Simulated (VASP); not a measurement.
# From one sheet to two: 1T-ZrSe2 monolayer, part 5 of 6

Aim: relax 1T-ZrSe2 monolayer, place its levels against the vacuum, then find how two sheets stack and bind.

VASP 6.6.1, plane waves and PAW; the level of theory is named at each step.

So far. Step 12 (A rigid stacking): Energy at zero smearing: -27.79993 eV.

**13. Relaxing the bilayer**

Level of this step: optB86b-vdW; plane waves and PAW (Zr_sv, Se) (VASP).

The lowest stacking relaxes at the monolayer's lattice.

Contents of INCAR:

```
SYSTEM = ZrSe2
PREC = Normal
ENCUT = 350
EDIFF = 1E-07
NELM = 120
ISMEAR = 0
SIGMA = 0.03
LREAL = .FALSE.
ALGO = Fast
GGA = MK
AGGAC = 0
LUSE_VDW = .TRUE.
PARAM1 = 0.1234
PARAM2 = 1
LASPH = .TRUE.
NBANDS = 30
LORBIT = 11
LWAVE = .FALSE.
LCHARG = .FALSE.
KPAR = 4
IBRION = 2
NSW = 70
ISIF = 2
EDIFFG = -0.004
POTIM = 0.8
MAXMIX = 40
IDIPOL = 3
LDIPOL = .TRUE.
DIPOL = 0.5 0.5 0.5
```

Contents of POSCAR:

```
ZrSe2
1.0
    3.7613390248      0.0000000000      0.0000000000
   -1.8806695124      3.2574151477      0.0000000000
    0.0000000000      0.0000000000     26.4711672464
Zr Se
2 4
Direct
    0.0000000000      0.0000000000      0.3812749100
    0.0000000000      0.0000000000      0.6187250900
    0.3333333300      0.6666666700      0.3211040900
    0.6666666700      0.3333333300      0.4414457300
    0.3333333300      0.6666666700      0.5585542700
    0.6666666700      0.3333333300      0.6788959100
```

Contents of KPOINTS:

```
Automatic mesh
0
Gamma
9 9 1
0 0 0
```

PAW data sets: Zr_sv and Se (PBE family, release 64).

Started as:

```sh
> mpirun -np 4 vasp_std
```

The program printed:

```text
[... set-up lines as in an earlier step ...]
 entering main loop
       N       E                     dE             d eps       ncg     rms          rms(c)
[... 5 cycles as in an earlier step ...]
RMM:   6    -0.277439028743E+02    0.33745E+01   -0.10954E+01   831   0.125E+01    0.779E+00
RMM:   7    -0.278810530391E+02   -0.13715E+00   -0.44324E+00   949   0.688E+00    0.256E+00
RMM:   8    -0.278699598425E+02    0.11093E-01   -0.11584E+00   866   0.469E+00    0.171E+00
RMM:   9    -0.278135801173E+02    0.56380E-01   -0.47963E-01   935   0.305E+00    0.782E-01
RMM:  10    -0.278159438225E+02   -0.23637E-02   -0.11401E-01  1031   0.133E+00    0.396E-01
RMM:  11    -0.278177178848E+02   -0.17741E-02   -0.40396E-02  1086   0.680E-01    0.323E-01
RMM:  12    -0.278175179703E+02    0.19991E-03   -0.19400E-02   995   0.627E-01    0.194E-01
RMM:  13    -0.278176976544E+02   -0.17968E-03   -0.79519E-03  1001   0.357E-01    0.610E-02
RMM:  14    -0.278180757292E+02   -0.37807E-03   -0.42729E-03  1116   0.200E-01    0.720E-02
RMM:  15    -0.278182271770E+02   -0.15145E-03   -0.16611E-03  1151   0.115E-01    0.104E-01
RMM:  16    -0.278180259973E+02    0.20118E-03   -0.69671E-04  1088   0.119E-01    0.723E-02
RMM:  17    -0.278180768490E+02   -0.50852E-04   -0.57388E-04  1076   0.107E-01    0.831E-02
RMM:  18    -0.278181582194E+02   -0.81370E-04   -0.18679E-04  1116   0.574E-02    0.869E-02
RMM:  19    -0.278182097327E+02   -0.51513E-04   -0.64474E-05  1109   0.294E-02    0.757E-02
RMM:  20    -0.278182381347E+02   -0.28402E-04   -0.12540E-04  1066   0.400E-02    0.522E-02
RMM:  21    -0.278182521252E+02   -0.13991E-04   -0.48151E-05  1096   0.227E-02    0.397E-02
RMM:  22    -0.278182588403E+02   -0.67151E-05   -0.15542E-05  1107   0.143E-02    0.335E-02
RMM:  23    -0.278182767704E+02   -0.17930E-04   -0.17094E-05  1084   0.216E-02    0.284E-02
RMM:  24    -0.278182874679E+02   -0.10698E-04   -0.18313E-05  1107   0.238E-02    0.318E-02
RMM:  25    -0.278182887466E+02   -0.12788E-05   -0.55543E-06  1054   0.108E-02    0.314E-02
RMM:  26    -0.278182866451E+02    0.21016E-05   -0.63756E-06  1016   0.912E-03    0.195E-02
RMM:  27    -0.278182842594E+02    0.23857E-05   -0.43047E-06  1033   0.780E-03    0.122E-02
 num prob RMM:  28    -0.278182828875E+02    0.13719E-05   -0.17291E-06   993   0.688E-03    0.515E-03
 num prob  num prob RMM:  29    -0.278182832617E+02   -0.37423E-06   -0.58426E-07   696   0.424E-03    0.253E-03
 num prob RMM:  30    -0.278182840806E+02   -0.81891E-06   -0.32497E-07   525   0.227E-03    0.183E-03
 num prob  num prob  num prob RMM:  31    -0.278182849325E+02   -0.85189E-06   -0.21338E-07   535   0.238E-03    0.322E-04
RMM:  32    -0.278182854970E+02   -0.56454E-06   -0.20244E-07   525   0.205E-03    0.526E-04
 num prob  num prob  num prob  num prob  num prob  num prob RMM:  33    -0.278182857705E+02   -0.27347E-06   -0.56316E-08   423   0.131E-03    0.493E-04
 num prob RMM:  34    -0.278182858837E+02   -0.11324E-06   -0.86796E-08   469   0.115E-03    0.395E-04
 num prob  num prob  num prob  num prob  num prob RMM:  35    -0.278182859246E+02   -0.40898E-07   -0.17833E-08   381   0.956E-04
   1 F= -.27818286E+02 E0= -.27818286E+02  d E =-.278183E+02
 curvature:   0.00 expect dE= 0.000E+00 dE for cont linesearch  0.000E+00
 trial: gam= 0.00000 g(F)=  0.829E-03 g(S)=  0.000E+00 ort = 0.000E+00 (trialstep = 0.100E+01)
 search vector abs. value=  0.829E-03
 bond charge predicted
       N       E                     dE             d eps       ncg     rms          rms(c)
DAV:   1    -0.278186082655E+02   -0.32238E-03   -0.58622E-02   792   0.930E-01    0.121E-01
RMM:   2    -0.278185506778E+02    0.57588E-04   -0.28033E-03   815   0.287E-01    0.325E-01
RMM:   3    -0.278188476703E+02   -0.29699E-03   -0.12088E-03   780   0.220E-01    0.571E-02
RMM:   4    -0.278188013414E+02    0.46329E-04   -0.15298E-04   839   0.853E-02    0.554E-02
RMM:   5    -0.278188220236E+02   -0.20682E-04   -0.25117E-04   894   0.562E-02    0.424E-02
RMM:   6    -0.278188347564E+02   -0.12733E-04   -0.92946E-05  1013   0.525E-02    0.410E-02
RMM:   7    -0.278188133009E+02    0.21456E-04   -0.38478E-05   934   0.284E-02    0.225E-02
RMM:   8    -0.278188113570E+02    0.19439E-05   -0.21201E-05   993   0.145E-02    0.141E-02
RMM:   9    -0.278188132388E+02   -0.18818E-05   -0.52263E-06  1000   0.999E-03    0.557E-03
 num prob  num prob RMM:  10    -0.278188130015E+02    0.23726E-06   -0.19605E-06   849   0.479E-03    0.334E-03
 num prob  num prob  num prob  num prob RMM:  11    -0.278188131310E+02   -0.12950E-06   -0.71344E-07   693   0.353E-03    0.133E-03
 num prob WARNING in EDDRMM: call to ZHEGV failed, returncode =   6  3     12
 num prob  num prob  num prob  num prob RMM:  12    -0.278188134301E+02   -0.29910E-06   -0.26590E-07   533   0.256E-03    0.234E-04
 num prob  num prob RMM:  13    -0.278188133626E+02    0.67502E-07   -0.13991E-07   491   0.163E-03
   2 F= -.27818813E+02 E0= -.27818813E+02  d E =-.527438E-03
[... from here on, the cycles between the ionic steps are left out ...]
   3 F= -.27818858E+02 E0= -.27818858E+02  d E =-.571784E-03
[...]
WARNING in EDDRMM: call to ZHEGV failed, returncode =   8  4     15
   4 F= -.27819049E+02 E0= -.27819049E+02  d E =-.191162E-03
   5 F= -.27819110E+02 E0= -.27819110E+02  d E =-.252174E-03
   6 F= -.27819243E+02 E0= -.27819243E+02  d E =-.132872E-03
   7 F= -.27819623E+02 E0= -.27819623E+02  d E =-.513461E-03
[...]
WARNING in EDDRMM: call to ZHEGV failed, returncode =   8  4     20
   8 F= -.27820296E+02 E0= -.27820296E+02  d E =-.118603E-02
   9 F= -.27821272E+02 E0= -.27821272E+02  d E =-.216258E-02
[...]
WARNING in EDDRMM: call to ZHEGV failed, returncode =   8  4     10
WARNING in EDDRMM: call to ZHEGV failed, returncode =   8  4     10
[...]
WARNING in EDDRMM: call to ZHEGV failed, returncode =   8  4     13
[...]
WARNING in EDDRMM: call to ZHEGV failed, returncode =   8  4     13
  10 F= -.27821729E+02 E0= -.27821729E+02  d E =-.261960E-02
[...]
WARNING in EDDRMM: call to ZHEGV failed, returncode =   6  3      3
WARNING in EDDRMM: call to ZHEGV failed, returncode =   8  4     11
  11 F= -.27821807E+02 E0= -.27821807E+02  d E =-.269732E-02
  12 F= -.27822002E+02 E0= -.27822002E+02  d E =-.194353E-03
  13 F= -.27822142E+02 E0= -.27822142E+02  d E =-.335199E-03
  14 F= -.27822144E+02 E0= -.27822144E+02  d E =-.337194E-03
[...]
WARNING in EDDRMM: call to ZHEGV failed, returncode =   8  4     16
  15 F= -.27822176E+02 E0= -.27822176E+02  d E =-.318834E-04
 trial-energy change:   -0.000032  1 .order   -0.000032   -0.000040   -0.000024
 step:   1.1139(harm=  1.1139)  dis= 0.00264  next Energy=   -27.822193 (dE=-0.491E-04)
 bond charge predicted
       N       E                     dE             d eps       ncg     rms          rms(c)
DAV:   1    -0.278221760043E+02    0.22216E-06   -0.53226E-03   720   0.378E-01    0.308E-02
RMM:   2    -0.278221883234E+02   -0.12319E-04   -0.16629E-04   748   0.650E-02    0.698E-03
RMM:   3    -0.278221892211E+02   -0.89771E-06   -0.23572E-05   876   0.220E-02    0.371E-03
RMM:   4    -0.278221925429E+02   -0.33217E-05   -0.66311E-06   899   0.113E-02    0.263E-03
 num prob RMM:   5    -0.278221931036E+02   -0.56070E-06   -0.21298E-06   866   0.481E-03    0.243E-03
 num prob  num prob  num prob  num prob  num prob  num prob  num prob  num prob  num prob  num prob  num prob RMM:   6    -0.278221930279E+02    0.75632E-07   -0.35130E-07   568   0.282E-03
  16 F= -.27822193E+02 E0= -.27822193E+02  d E =-.486317E-04
 curvature:  -0.96 expect dE=-0.944E-06 dE for cont linesearch -0.194E-08
 trial: gam= 0.02441 g(F)=  0.983E-06 g(S)=  0.000E+00 ort = 0.554E-06 (trialstep = 0.584E+00)
 search vector abs. value=  0.110E-05
 reached required accuracy - stopping structural energy minimisation
```

Run time: 25 min. Hardware: 4 MPI ranks of Intel Xeon Platinum 8259CL at 2.50GHz (Skylake/Cascade Lake), shared host; peak memory 1.9 GiB.

OUTCAR, selected parts (step 13):

```text
   NELECT =      48.0000    total number of electrons

 E-fermi :  -0.7864

 k-point     1 :       0.0000    0.0000    0.0000
  band No.  band energies     occupation
    ...
     20      -1.6083      2.00000
     21      -1.0717      2.00000
     22      -1.0717      2.00000
     23      -0.9654      2.00000
     24      -0.9654      2.00000
     25       0.0837      0.00000
     26       0.0837      0.00000
     27       0.0993      0.00000
     28       0.0993      0.00000
     29       0.5385      0.00000
    ...

Total vdW correction in eV:      7.7763946

  Total       -0.0521675     -0.0521675     -0.2298192      0.0000000      0.0000000      0.0000000
  in kB       -0.2577042     -0.2577042     -1.1352937      0.0000000      0.0000000      0.0000000
  external PRESSURE =      -0.5502341 kB  Pullay stress =       0.0000000 kB

 POSITION                                       TOTAL-FORCE (eV/Angst)
 -----------------------------------------------------------------------------------
      0.00000      0.00000     10.15483        -0.000000      0.000000      0.002011
      3.76134      0.00000     16.31634        -0.000000     -0.000000     -0.002011
     -0.00000      2.17161      8.56061        -0.000000      0.000000     -0.001481
      1.88067      1.08581     11.75102        -0.000000      0.000000     -0.000357
     -0.00000      2.17161     14.72015         0.000000     -0.000000      0.000357
      1.88067      1.08581     17.91056         0.000000     -0.000000      0.001481
 -----------------------------------------------------------------------------------
    total drift:                                0.000000      0.000000     -0.000000

  FREE ENERGIE OF THE ION-ELECTRON SYSTEM (eV)
  ---------------------------------------------------
  free  energy   TOTEN  =       -27.8221930279 eV

  energy  without entropy=      -27.8221930279  energy(sigma->0) =      -27.82219303

Total vdW correction in eV:      7.7763932

 vacuum level on the upper side and lower side of the slab         4.130         4.130

[... 10 parts as in an earlier step ...]

[... 9 further parts left out ...]
```

Relaxation path:

| step | energy less that of the first step (eV) | largest force (eV/Å) |
| --- | --- | --- |
| 1 | 0.0000 | 0.0708 |
| 2 | -0.0005 | 0.0271 |
| 3 | -0.0006 | 0.0371 |
| 4 | -0.0008 | 0.0332 |
| 5 | -0.0008 | 0.0487 |
| 6 | -0.0010 | 0.0460 |
| 7 | -0.0013 | 0.0388 |
| 8 | -0.0020 | 0.0246 |
| 9 | -0.0030 | 0.0220 |
| 10 | -0.0034 | 0.0622 |
| 11 | -0.0035 | 0.0493 |
| 12 | -0.0037 | 0.0315 |
| 13 | -0.0039 | 0.0195 |
| 14 | -0.0039 | 0.0199 |
| 15 | -0.0039 | 0.0115 |
| 16 | -0.0039 | 0.0020 |

The atoms that moved most (Å):

| atom | dx | dy | dz | length |
| --- | --- | --- | --- | --- |
| Se4 | 0.000 | 0.000 | 0.065 | 0.065 |
| Se5 | 0.000 | 0.000 | -0.065 | 0.065 |
| Zr1 | 0.000 | 0.000 | 0.062 | 0.062 |
| Zr2 | 0.000 | 0.000 | -0.062 | 0.062 |
| Se6 | 0.000 | 0.000 | -0.061 | 0.061 |
| Se3 | 0.000 | 0.000 | 0.061 | 0.061 |

The relaxed structure:

```xyz
6
Lattice="3.7613 0.0000 0.0000 -1.8807 3.2574 0.0000 0.0000 0.0000 26.4712" Properties=species:S:1:pos:R:3
Zr    0.0000    0.0000   10.1548
Zr    0.0000    0.0000   16.3163
Se    0.0000    2.1716    8.5606
Se    1.8807    1.0858   11.7510
Se    0.0000    2.1716   14.7201
Se    1.8807    1.0858   17.9106
```

Numbers from this step:

```yaml
electronic_cycles: 218
free_energy_toten: -27.82 eV
fermi_energy: -0.7864 eV
dipole_moment: 0, 0, 0 e·Å
gap_on_the_k_mesh: 0.3305 eV
least_direct_gap_on_the_k_mesh: 1.049 eV
```

The run ended after 16 ionic steps, 0.004 eV below its first step, once the forces on the free atoms met EDIFFG = -0.004.

[end of part 5 of 6]

[Lines on the potential files, build, host, timing and source positions are cut from VASP's logs without a mark.]

[Logs are printed without paths, hosts, clocks, repeated set-up lines and the standing remarks that a program may print on its own settings, such as how far it seeks lower states.]

[Hosts, paths, dates, database ids (printed as entryN), source tags and the programs' standing remarks are cut or masked in the printed files.]

[Runs that stopped without an error message from VASP are left out.]

[In band tables of VASP the shares of atoms and orbitals are scaled to a sum of 1 inside the atoms' spheres.]
